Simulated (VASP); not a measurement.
Here is the system:

```
CELL_PARAMETERS angstrom
     -2.68597     5.03276     2.64073
      2.68597    -5.03276     2.64073
      2.68597     5.03276    -2.64073
ATOMIC_POSITIONS crystal
  Be 0.25000 0.25000 0.00000
  Be 0.75000 0.75000 0.00000
  Cl 0.61006 0.29494 0.90500
  Cl 0.38994 0.70506 0.09500
  Cl 0.88994 0.79494 0.68488
  Cl 0.11006 0.20506 0.31512
```

Computed with LDA (Ceperley-Alder, Perdew-Zunger), VASP's LDA PAW potentials (set 64) (plane waves; VASP 6.6.1). Run with 300 eV cut-off, 6×6×6 Γ-centred mesh, Gaussian smearing of 0.010 eV, potentials Be Cl.

Problem. Give the energies of bands 6 to 19 at the high-symmetry points, in eV from the valence-band maximum.

Solution. 
| band | Γ | X | F0 | Λ0 | R | W | S | T |
|---|---|---|---|---|---|---|---|---|
| 6 | -3.52 | -3.49 | -3.42 | -3.56 | -3.83 | -3.79 | -3.67 | -3.50 |
| 7 | -3.34 | -3.13 | -3.40 | -2.83 | -3.03 | -3.11 | -2.84 | -3.33 |
| 8 | -2.40 | -2.06 | -2.18 | -2.69 | -3.03 | -3.11 | -2.84 | -2.35 |
| 9 | -2.13 | -1.98 | -2.10 | -2.61 | -1.90 | -1.85 | -2.04 | -2.07 |
| 10 | -1.80 | -1.50 | -1.68 | -1.62 | -1.90 | -1.85 | -2.04 | -1.95 |
| 11 | -1.70 | -1.45 | -1.61 | -1.25 | -1.15 | -1.10 | -1.24 | -1.60 |
| 12 | -1.50 | -1.45 | -1.52 | -1.15 | -1.15 | -1.10 | -1.24 | -1.26 |
| 13 | -0.67 | -1.29 | -0.97 | -0.99 | -0.47 | -0.47 | -0.81 | -0.89 |
| 14 | -0.31 | -0.86 | -0.90 | -0.65 | -0.47 | -0.47 | -0.81 | -0.88 |
| 15 | -0.31 | -0.59 | -0.54 | -0.41 | -0.36 | -0.42 | -0.29 | -0.55 |
| 16 | -0.30 | -0.21 | -0.02 | -0.35 | -0.36 | -0.42 | -0.29 | -0.01 |
| 17 | 5.99 | 6.54 | 6.88 | 6.79 | 7.35 | 7.63 | 7.30 | 7.38 |
| 18 | 6.37 | 7.13 | 7.52 | 7.53 | 7.35 | 7.63 | 7.30 | 7.61 |
| 19 | 7.82 | 7.14 | 8.09 | 7.64 | 8.01 | 7.69 | 8.57 | 7.78 |

The gap is indirect, 5.99 eV, from the valence maximum at (-0.33, 0.33, 0.17) to the conduction minimum at Γ.

The structure comes from a computed database's BeCl2 entry (Ibam), a phase known from measurement. The cell was not relaxed at this level.
